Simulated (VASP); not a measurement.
These are RPA correlation on PBE orbitals, VASP's PBE PAW potentials (set 64) (plane waves; VASP 6.6.1) values and carry that method's errors.

VASP ran on this input.

POSCAR:
```
LiH
1.0
  0.0000000000   1.9840810000   1.9840810000
  1.9840810000   0.0000000000   1.9840810000
  1.9840810000   1.9840810000   0.0000000000
Li H
1 1
Cartesian
  0.0000000000   0.0000000000   0.0000000000
  1.9840810000   1.9840810000   1.9840810000
```

### INCAR
```
SYSTEM = LiH
PREC = Normal
ENCUT = 500
ALGO = ACFDT
LREAL = .FALSE.
LASPH = .TRUE.
ISMEAR = 0
SIGMA = 0.01
GGA = PE
LWAVE = .FALSE.
LCHARG = .FALSE.
NBANDS = 415
NOMEGA = 12
ENCUTGW = 300
```

File KPOINTS:
```
Automatic mesh
0
Gamma
4 4 4
0 0 0
```

POTCAR, in this order: Li_sv_GW H_GW (PBE.64 set). Program: vasp_std. Read from the step before: WAVECAR, WAVEDER.

The run wrote:

File OUTCAR:
```
 ion  position               nearest neighbor table
   1  0.000  0.000  0.000-
   2  0.500  0.500  0.500-
  LATTYP: Found a face centered cubic cell.
 ALAT       =     3.9681620000
 Subroutine PRICEL returns:
 Original cell was already a primitive cell.
 Subroutine GETGRP returns: Found 48 space group operations
The static configuration has the point symmetry O_h .
The dynamic configuration has the point symmetry O_h .
 Subroutine INISYM returns: Found 48 space group operations
 Subroutine IBZKPT returns following result:
 Found      8 irreducible k-points:

 Following reciprocal coordinates:
            Coordinates               Weight
  0.000000  0.000000  0.000000      1.000000
  0.250000  0.000000  0.000000      8.000000
  0.500000  0.000000  0.000000      4.000000
  0.250000  0.250000  0.000000      6.000000
  0.500000  0.250000  0.000000     24.000000
 -0.250000  0.250000  0.000000     12.000000
  0.500000  0.500000  0.000000      3.000000
 -0.250000  0.500000  0.250000      6.000000
 Subroutine IBZKPT_HF returns following result:
...
```

OSZICAR:
```
energies w=
    0.000    0.672    0.000    2.174    0.000    4.198    0.000    7.274
    0.000   12.266    0.000   20.680    0.000   35.221    0.000   60.926
    0.000  107.553    0.000  195.608    0.000  378.161    0.000  895.619
NQ=   1    0.0000    0.0000    0.0000,
 performed        634000 updates of chi_q(r,r)
NQ=   2    0.2500    0.0000    0.0000,
 performed       1268000 updates of chi_q(r,r)
NQ=   3    0.5000    0.0000    0.0000,
 performed       1902000 updates of chi_q(r,r)
NQ=   4    0.2500    0.2500    0.0000,
 performed       2536000 updates of chi_q(r,r)
NQ=   5    0.5000    0.2500    0.0000,
 performed       3170000 updates of chi_q(r,r)
NQ=   6   -0.2500    0.2500    0.0000,
 performed       3804000 updates of chi_q(r,r)
NQ=   7    0.5000    0.5000    0.0000,
 performed       4438000 updates of chi_q(r,r)
NQ=   8   -0.2500    0.5000    0.2500,
 performed       5072000 updates of chi_q(r,r)
```

### OUTCAR
```


      cutoff energy     smooth cutoff   RPA   correlation   Hartree contr. to MP2
---------------------------------------------------------------------------------
            300.000           240.000       -3.3589559395       -4.4294007325
            285.714           228.571       -3.3172932733       -4.3828133680
            272.109           217.687       -3.2750362551       -4.3355924456
            259.151           207.321       -3.2325278274       -4.2881186546
            246.811           197.449       -3.1896564319       -4.2402806507
            235.058           188.046       -3.1465577398       -4.1922316764
            223.865           179.092       -3.1035683676       -4.1443350699
            213.204           170.564       -3.0611109016       -4.0970559690
  linear regression
  converged value                           -3.7936597729       -4.9143014176
```
(Selected blocks of OUTCAR.)

The mesh is coarse, so the correlation energy is not converged in k-points.

The compound is LiH in the rock salt structure. This cell is one point of a volume scan, at 0.92 of the reference volume. The k-mesh is coarse (spacing up to 0.69 per Å, 2π included), so the numbers may not be converged in it.
